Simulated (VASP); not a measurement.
The cell holds one FeAl (CsCl type) (110) slab, with vacuum along c, ions free to move until forces fall under 0.03 eV/Å, no reconstruction beyond this cell, dipole correction on.

Given:

```
CELL_PARAMETERS angstrom
      2.86865     0.00000     0.00000
      0.00000     4.05688     0.00000
      0.00000     0.00000    24.92906
ATOMIC_POSITIONS crystal
  Al 0.50000 0.00000 0.33541
  Al 0.50000 0.50000 0.41965
  Al 0.50000 0.00000 0.50000
  Al 0.50000 0.50000 0.58035
  Al 0.50000 0.00000 0.66459
  Fe 0.00000 0.50000 0.33933
  Fe 0.00000 0.00000 0.41832
  Fe 0.00000 0.50000 0.50000
  Fe 0.00000 0.00000 0.58168
  Fe 0.00000 0.50000 0.66067
```

The numbers are results of PBE GGA, VASP's PBE PAW potentials (set 64) (plane waves; VASP 6.6.1), not measurements. Run with 400 eV cut-off, 10×7×1 Γ-centred mesh, first-order Methfessel-Paxton smearing of 0.10 eV, potentials Al Fe.

Slab and bulk use different k-meshes, so the surface energy is good to a few per cent at best.

Problem. Predict its surface energy, work function, band gap (on the k-mesh).

Solution. 
The surface energy is 2.35 J/m^2, the work function is 4.69 eV and the band gap (on the k-mesh) is none (metal, semimetal or under 0.01 eV).

The cell is a thin slab with vacuum, built from FeAl (CsCl type): (110) face. The run is not spin-polarised, so no magnetic state was tried.
